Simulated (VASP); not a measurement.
# AcN (F-43m) in VASP: settings compared, part 2 of 2

VASP 6.6.1. Earlier steps stand in the parts before.

**3. Single point, PBE (24.91 Å³/atom)**

This run uses another cell than the first one, of 24.91 Å³/atom.

Contents of INCAR:

```
PREC = Accurate
ENCUT = 600
EDIFF = 1E-6
ISMEAR = 0
SIGMA = 0.05
LREAL = F
LASPH = T
NELM = 200
ALGO = Normal
ISIF = 2
LWAVE = F
LCHARG = F
GGA = PE
NBANDS = 15
GGA_COMPAT = F
LMAXMIX = 6
```

Contents of KPOINTS:

```
Automatic mesh
0
Gamma
  10 10 10
```

Contents of POSCAR:

```
AcN
1.0
    0.0000000000      2.9206260687      2.9206260687
    2.9206260687      0.0000000000      2.9206260687
    2.9206260687      2.9206260687      0.0000000000
Ac N
1 1
Direct
    0.0000000000      0.0000000000      0.0000000000
    0.2500000000      0.2500000000      0.2500000000
```

Potentials or basis: VASP PAW PBE potentials, release 64 (Ac, N).

Started as:

```console
cat potpaw_PBE.64/Ac/POTCAR potpaw_PBE.64/N/POTCAR > POTCAR
mpirun -np 1 vasp_std > vasp.out
```

It took 1.8 min on 1 thread of Intel Xeon 8259CL, shared host; peak memory 0.25 GiB.

It converged, with:

```yaml
Free_energy: -14.4998 eV
Pressure: -0.2 GPa
Band_gap_on_the_k_mesh: 0.20 eV (least direct gap 2.08 eV)
```

Levels at points of the mesh, in eV from the valence-band top:
| k point | band 5 | band 6 | band 7 | band 8 | band 9 | band 10 | band 11 | band 12 |
| --- | --- | --- | --- | --- | --- | --- | --- | --- |
| (0.00, 0.00, 0.00) | -11.85 | -1.88 | -1.88 | -1.88 | 0.20 | 5.31 | 5.31 | 5.31 |
| (0.50, 0.00, 0.00) | -10.33 | -1.32 | -1.32 | -0.76 | 2.41 | 4.40 | 4.70 | 4.70 |
| (0.50, 0.50, 0.00) | -9.82 | -2.66 | 0.00 | 0.00 | 2.18 | 3.48 | 6.41 | 6.47 |

Caveat: spin-orbit coupling is left out, which moves the levels of the heavy elements.

**4. Single point, PBEsol**

This run uses another cell than the first one, of 24.91 Å³/atom.

Contents of INCAR:

```
SYSTEM = AcN
  PREC = Accurate
  ENCUT = 600
  EDIFF = 1E-6
  ISMEAR = 0
  SIGMA = 0.05
  LREAL = .False.
  LASPH = .True.
  NELM = 200
  ALGO = Normal
  ISIF = 2
  LWAVE = .False.
  LCHARG = .False.
  GGA = PS
  NBANDS = 15
  GGA_COMPAT = .False.
  LMAXMIX = 6
```

Contents of KPOINTS:

```
Automatic mesh
0
Gamma
  10 10 10
  0 0 0
```

POSCAR is that of step 3.

Potentials or basis: VASP PAW PBE potentials, release 64 (Ac, N).

Started as:

```console
cat potpaw_PBE.64/Ac/POTCAR potpaw_PBE.64/N/POTCAR > POTCAR
mpirun -np 1 vasp_std > vasp.out
```

OUTCAR:

```text
SYSTEM = AcN
   PREC = Accurate
   ENCUT = 600
   EDIFF = 1E-6
   ISMEAR = 0
   LREAL = .False.
   LASPH = .True.
   NELM = 200
   ISIF = 2
   GGA = PS

 ion  position               nearest neighbor table
   1  0.000  0.000  0.000-   2 2.53   2 2.53   2 2.53   2 2.53
   2  0.250  0.250  0.250-   1 2.53   1 2.53   1 2.53   1 2.53

  LATTYP: Found a face centered cubic cell.
 ALAT       =     5.8412521374

  Lattice vectors:

 A1 = (   0.0000000000,   2.9206260687,   2.9206260687)
 A2 = (   2.9206260687,   0.0000000000,   2.9206260687)
 A3 = (   2.9206260687,   2.9206260687,   0.0000000000)

Analysis of symmetry for initial positions (statically):
=====================================================================
 Subroutine PRICEL returns:
 Original cell was already a primitive cell.

 Routine SETGRP: Setting up the symmetry group for a
 face centered cubic supercell.

 Subroutine GETGRP returns: Found 24 space group operations
 (whereof 24 operations were pure point group operations)
 out of a pool of 48 trial point group operations.

The static configuration has the point symmetry T_d .

Analysis of symmetry for dynamics (positions and initial velocities):
[... 169 lines left out ...]
      1     -28.6253      2.00000
      2      -8.0860      2.00000
      3      -8.0860      2.00000
      4      -8.0860      2.00000
      5      -6.9949      2.00000
      6       2.9020      2.00000
      7       2.9020      2.00000
      8       2.9020      2.00000
      9       4.9071      0.29528
     10      10.0840      0.00000
     11      10.0840      0.00000
     12      10.1009      0.00000
     13      10.1009      0.00000
     14      10.1009      0.00000
[... 401 lines left out ...]
      2     -10.0480      2.00000
      3      -8.5443      2.00000
      4      -8.4806      2.00000
      5      -5.1113      2.00000
      6       2.2581      2.00000
      7       4.2603      2.00000
      8       4.2731      2.00000
      9       6.8400      0.00000
     10       8.3316      0.00000
     11      10.6689      0.00000
     12      11.1882      0.00000
     13      11.5322      0.00000
     14      12.0912      0.00000
     15      12.1918      0.00000

 [... further k-points ...]
[... 5 lines left out ...]
  --------------------------------------------------------------------------------------
  -------------------------------------------------------------------------------------
  Total       -0.8927307     -0.8927307     -0.8927307      0.0000000      0.0000000      0.0000000
  in kB      -28.7060339    -28.7060339    -28.7060339      0.0000000      0.0000000      0.0000000
  external PRESSURE =     -28.7060339 kB  Pullay stress =       0.0000000 kB

 VOLUME and BASIS-vectors are now :
 -----------------------------------------------------------------------------
  energy-cutoff  :      600.00
  volume of cell :       49.83
      direct lattice vectors                 reciprocal lattice vectors
     0.000000000  2.920626069  2.920626069    -0.171196171  0.171196171  0.171196171
     2.920626069  0.000000000  2.920626069     0.171196171 -0.171196171  0.171196171
     2.920626069  2.920626069  0.000000000     0.171196171  0.171196171 -0.171196171

 POSITION                                       TOTAL-FORCE (eV/Angst)
 -----------------------------------------------------------------------------------
      0.00000      0.00000      0.00000        -0.000000     -0.000000     -0.000000
      1.46031      1.46031      1.46031         0.000000      0.000000      0.000000
 -----------------------------------------------------------------------------------
    total drift:                               -0.000000     -0.000000     -0.000000

  FREE ENERGIE OF THE ION-ELECTRON SYSTEM (eV)
  ---------------------------------------------------
  free  energy   TOTEN  =       -15.2788651302 eV

  energy  without entropy=      -15.2788243476  energy(sigma->0) =      -15.27884474
```

Wall time 1.7 min (1 thread of Intel Xeon 8259CL, shared host); peak memory 0.25 GiB.

Results:

```yaml
Free_energy: -15.2789 eV
Pressure: -2.9 GPa
Band_gap_on_the_k_mesh: 0.11 eV (least direct gap 2.01 eV)
```

Caveat: the PAW data sets were made with another functional, which shifts forces and pressure a little; spin-orbit coupling is left out, which moves the levels of the heavy elements. A k mesh can miss the band edges.

**5. Single point, LDA**

This run uses another cell than the first one, of 24.91 Å³/atom.

Contents of INCAR:

```
PREC = Accurate
ENCUT = 600
EDIFF = 1E-6
ISMEAR = 0
SIGMA = 0.05
LREAL = F
LASPH = T
NELM = 200
ALGO = Normal
ISIF = 2
LWAVE = F
LCHARG = T
LELF = T
LVHAR = T
NBANDS = 15
GGA_COMPAT = F
LMAXMIX = 6
```

Contents of KPOINTS:

```
Automatic mesh
0
Gamma
  10 10 10
```

POSCAR is that of step 4.

Potentials or basis: VASP PAW LDA potentials, release 64 (Ac, N).

Started as:

```console
cat potpaw_LDA.64/Ac/POTCAR potpaw_LDA.64/N/POTCAR > POTCAR
mpirun -np 1 vasp_std > vasp.out
```

Run time: 77 s. Hardware: 1 thread of Intel Xeon 8259CL, shared host; peak memory 0.22 GiB.

The run converged. Its results:

| Quantity | Value |
| --- | --- |
| Free energy | -15.9606 eV |
| Pressure | -4.5 GPa |
| Band gap on the k mesh | 0.10 eV (least direct gap 2.00 eV) |

Levels at points of the mesh, in eV from the valence-band top:
| k point | band 4 | band 5 | band 6 | band 7 | band 8 | band 9 | band 10 | band 11 | band 12 | band 13 |
| --- | --- | --- | --- | --- | --- | --- | --- | --- | --- | --- |
| (0.00, 0.00, 0.00) | -12.86 | -11.62 | -1.90 | -1.90 | -1.90 | 0.10 | 5.21 | 5.21 | 5.21 | 5.25 |
| (0.50, 0.00, 0.00) | -13.06 | -10.13 | -1.34 | -1.34 | -0.77 | 2.30 | 4.30 | 4.61 | 4.61 | 6.67 |
| (0.50, 0.50, 0.00) | -13.37 | -9.61 | -2.71 | 0.00 | 0.00 | 2.08 | 3.40 | 6.30 | 6.36 | 6.36 |

Caveat: the cell stands under tension; spin-orbit coupling is left out, which moves the levels of the heavy elements. A k mesh can miss the band edges.

**6. Single point, PBE (25.55 Å³/atom)**

This run uses another cell than the first one, of 25.55 Å³/atom.

Contents of INCAR:

```
SYSTEM = AcN
ALGO     = Normal         ! electronic algorithm
EDIFF    = 1E-6           ! SCF threshold, eV
ENCUT    = 600            ! plane-wave cutoff, eV
GGA      = PE             ! functional
GGA_COMPAT= .FALSE.      
ISIF     = 2              ! what is computed and relaxed
ISMEAR   = 0              ! smearing method
LASPH    = .TRUE.         ! aspherical terms in the spheres
LCHARG   = .FALSE.        ! write CHGCAR
LMAXMIX  = 6              ! l up to which the mixer works
LREAL    = .FALSE.        ! projectors in reciprocal space
LWAVE    = .FALSE.        ! write WAVECAR
NBANDS   = 15             ! bands
NELM     = 200            ! most SCF steps
PREC     = Accurate       ! precision mode
SIGMA    = 0.05           ! smearing width, eV
```

Contents of KPOINTS:

```
k-points
0
G
  10 10 10
  0 0 0
```

Contents of POSCAR:

```
AcN
1.0
    0.0000000000      2.9451931889      2.9451931889
    2.9451931889      0.0000000000      2.9451931889
    2.9451931889      2.9451931889      0.0000000000
Ac N
1 1
Direct
    0.0000000000      0.0000000000      0.0000000000
    0.2500000000      0.2500000000      0.2500000000
```

Potentials or basis: VASP PAW PBE potentials, release 64 (Ac, N).

Started as:

```console
cat potpaw_PBE.64/Ac/POTCAR potpaw_PBE.64/N/POTCAR > POTCAR
mpirun -np 1 vasp_std > vasp.out
```

Run time: 86 s. Hardware: 1 thread of Intel Xeon 8259CL, shared host; peak memory 0.25 GiB.

The run converged. Its results:

| Property | Result |
| --- | --- |
| Free energy | -14.4922 eV |
| Pressure | -1.9 GPa |
| Band gap on the k mesh | 0.20 eV (least direct gap 1.99 eV) |

Levels at points of the mesh, in eV from the valence-band top:
```
           k point  band 5  band 6  band 7  band 8  band 9  band 10  band 11  band 12
(0.00, 0.00, 0.00)  -11.78   -1.79   -1.79   -1.79    0.20     5.24     5.24     5.28
(0.50, 0.00, 0.00)  -10.35   -1.25   -1.25   -0.78    2.41     4.37     4.66     4.66
(0.50, 0.50, 0.00)   -9.88   -2.56    0.00    0.00    2.14     3.47     6.37     6.41
```

Caveat: spin-orbit coupling is left out, which moves the levels of the heavy elements. A k mesh can miss the band edges.

**7. The runs side by side**

```tsv
level	potentials or basis	cell	gap on the mesh (eV)	pressure (GPa)
PBE	VASP PAW PBE potentials, release 64 (Ac, N)	a = 4.103 Å, angles 60.0°, 2 atoms	0.20	1.4
PBE	VASP PAW PBE potentials, release 64 (Ac, N)	a = 4.130 Å, angles 60.0°, 2 atoms	0.20	-0.2
PBEsol	VASP PAW PBE potentials, release 64 (Ac, N)	a = 4.130 Å, angles 60.0°, 2 atoms	0.11	-2.9
LDA	VASP PAW LDA potentials, release 64 (Ac, N)	a = 4.130 Å, angles 60.0°, 2 atoms	0.10	-4.5
PBE	VASP PAW PBE potentials, release 64 (Ac, N)	a = 4.165 Å, angles 60.0°, 2 atoms	0.20	-1.9
```

Alike in all rows: task single point; no spin polarisation; k mesh 10 × 10 × 10; cutoff (eV) 600; smearing gaussian 0.05 eV.

Caveats: spin-orbit coupling is left out, which moves the levels of the heavy elements; the PAW data sets were made with another functional, which shifts forces and pressure a little (at least some runs); the cell stands under tension (at least some runs).

Absolute energies hang on the potentials; compare differences alone.
